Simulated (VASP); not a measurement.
Set up this calculation in VASP 6.6.1, as the native input.

```
Task                   : relaxation of cell and atoms
Functional             : PBE
Potentials or basis    : VASP PAW PBE potentials, release 64 (Ca_sv, Sc_sv, B)
Cutoff                 : 600 eV
k mesh                 : 7 × 7 × 7
Occupations            : gaussian, width 0.05 eV
Spin                   : no spin polarisation
Further INCAR settings : ALGO = Normal; EDIFF = 1e-06; IBRION = 2; EDIFFG = -0.02; NSW = 40; ISIF = 3
```

The structure of CaScB2 lies in POSCAR:

```
CaScB2
1.0
    3.7428099000      0.0000000000      0.0000000000
    0.0000000000      3.7428099000      0.0000000000
    0.0000000000      0.0000000000      3.9392545900
Ca Sc B
1 1 2
Direct
    0.5000000000      0.5000000000      0.0000000000
    0.0000000000      0.0000000000      0.0000000000
    0.5000000000      0.0000000000      0.5000000000
    0.0000000000      0.5000000000      0.5000000000
```

The cell was built by a generator and needn't be a form met in nature.

These files were run (other wordings do the same):

INCAR

```
SYSTEM = CaScB2
ALGO = Normal
EDIFF = 1E-6
EDIFFG = -0.02
ENCUT = 600
GGA = PE
IBRION = 2
ISIF = 3
ISMEAR = 0
LASPH = .TRUE.
LCHARG = .FALSE.
LREAL = .FALSE.
LWAVE = .FALSE.
NELM = 60
NSW = 40
PREC = Accurate
SIGMA = 0.05
```

KPOINTS

```
k-points
0
G
  7 7 7
  0 0 0
```

Potentials or basis: VASP PAW PBE potentials, release 64 (Ca_sv, Sc_sv, B).

The run is started by

```sh
$ cat potpaw_PBE.64/Ca_sv/POTCAR potpaw_PBE.64/Sc_sv/POTCAR potpaw_PBE.64/B/POTCAR > POTCAR
$ mpirun -np 1 vasp_std > vasp.out
```

Results of the run:

The relaxed volume is 14.92 Å³/atom, the relaxed cell is a = 4.452 Å, b = 4.452 Å, c = 3.011 Å, α = 90.00°, β = 90.00°, γ = 90.00° and the space group after relaxing (to 0.05 Å) is P4/mmm (No. 123). The energy gained by relaxing is 318.8 meV/atom. The ionic steps are 11, the pressure after relaxing is 0.0 GPa and the band gap on the k mesh is none (metal or under the smearing width).

Run time: 6.6 min on 1 thread of Intel(R) Xeon(R) Platinum 8375C CPU @ 2.90GHz (Ice Lake), with other jobs on the host, peak memory 0.22 GiB.
